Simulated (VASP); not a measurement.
Given:

```yaml
crystal:
  lattice:
    - [4.50289, 0.00000, 0.00000]
    - [-2.25145, 3.89962, 0.00000]
    - [0.00000, 0.00000, 7.10327]
  atoms:
    - { symbol: Mg, position: [0.00000, 0.00000, 0.00000] }
    - { symbol: Mg, position: [0.33333, 0.66667, 0.36731] }
    - { symbol: Mg, position: [0.66667, 0.33333, 0.63269] }
    - { symbol: Sb, position: [0.33333, 0.66667, 0.77587] }
    - { symbol: Sb, position: [0.66667, 0.33333, 0.22413] }
```

These are LDA (Ceperley-Alder, Perdew-Zunger), VASP's LDA PAW potentials (set 64) (plane waves; VASP) values and carry that method's errors. Settings: 400 eV cut-off, 13×13×7 Γ-centred mesh, Gaussian smearing of 0.010 eV, potentials Mg Sb.

Q: Give the direction-averaged independent-particle dielectric function (no local fields, no excitons; a broadening of 0.1 eV leaves a tail below the gap, and fine structure carries the noise of the k-mesh).

A: 
| ħω (eV) | ε₁ | ε₂ |
|---|---|---|
| 0.00 | 15.51 | 0.00 |
| 0.20 | 15.59 | 0.08 |
| 0.50 | 16.03 | 0.22 |
| 0.70 | 16.58 | 0.35 |
| 1.00 | 18.03 | 0.71 |
| 1.30 | 20.56 | 2.04 |
| 1.50 | 21.61 | 4.66 |
| 1.80 | 21.35 | 7.95 |
| 2.00 | 23.93 | 8.83 |
| 2.30 | 25.13 | 17.35 |
| 2.60 | 20.26 | 25.95 |
| 2.80 | 11.52 | 30.23 |
| 3.10 | 4.11 | 26.74 |
| 3.30 | -1.48 | 26.84 |
| 3.60 | -6.01 | 20.50 |
| 3.90 | -7.35 | 16.85 |
| 4.10 | -7.97 | 14.45 |
| 4.40 | -8.36 | 11.17 |
| 4.60 | -7.68 | 9.28 |
| 4.90 | -7.31 | 7.93 |
| 5.20 | -6.79 | 5.58 |
| 5.40 | -5.95 | 5.21 |
| 5.70 | -5.87 | 4.16 |
| 6.00 | -5.05 | 3.30 |
ε₂ peaks at 2.8 eV (height 30.2); ε₁(0) averages 15.51, so the electronic refractive index below the gap tends to √15.51 = 3.94.

The structure comes from a computed database's Mg3Sb2 entry (P-3m1); how it stands against other phases isn't given here. It was relaxed first.
